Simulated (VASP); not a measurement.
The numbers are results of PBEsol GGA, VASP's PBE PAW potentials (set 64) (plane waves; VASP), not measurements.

VASP ran on this input.

File POSCAR:
```
MgS
1.0
  0.0000000000   2.5673549611   2.5673549611
  2.5673549611   0.0000000000   2.5673549611
  2.5673549611   2.5673549611   0.0000000000
Mg S
1 1
direct
  0.0000000000   0.0000000000   1.0000000000
  0.2500000000   0.2500000000   0.2500000000
```

File KPOINTS:
```
Automatic mesh
0
Gamma
9 9 9
0 0 0
```

INCAR:
```
ALGO=Normal
EDIFF=1E-6
EDIFFG=-0.02
ENCUT=500
GGA=PS
IBRION=2
ISIF=3
ISMEAR=0
LASPH=.TRUE.
LCHARG=.FALSE.
LREAL=.FALSE.
LWAVE=.FALSE.
NELM=100
NSW=40
PREC=Accurate
PSTRESS=300
SIGMA=0.05
SYSTEM=MgS
```

POTCAR, in this order: Mg S (PBE.64 set). Program: vasp_std.

Question: Estimate the energy per atom (σ→0), without the PV term.

Answer: 
* **energy per atom (σ→0)**: -4.046 eV/atom

OSZICAR:
```
...
DAV:   6    -0.815535037555E+01    0.46458E+00   -0.10562E+00   568   0.531E+00    0.381E+00
DAV:   7    -0.809146099101E+01    0.63889E-01   -0.30085E-01   680   0.292E+00    0.264E+00
DAV:   8    -0.809162315346E+01   -0.16216E-03   -0.85609E-03   704   0.813E-01    0.934E-01
DAV:   9    -0.809130937140E+01    0.31378E-03   -0.59262E-04   792   0.185E-01    0.202E-01
DAV:  10    -0.809135110652E+01   -0.41735E-04   -0.74971E-05   728   0.649E-02    0.212E-02
DAV:  11    -0.809135224288E+01   -0.11364E-05   -0.32320E-06   800   0.116E-02    0.346E-03
DAV:  12    -0.809135249338E+01   -0.25050E-06   -0.51161E-07   576   0.518E-03
   1 F= -.17541378E+01 E0= -.17541378E+01  d E =-.175414E+01
```

The structure was generated: MgS was put into the zinc blende type (F-43m), which need not be its known phase. It was relaxed first under an external pressure of 30 GPa. F and E0 in the last line of OSZICAR are enthalpies per cell: they include the PV term from PSTRESS.
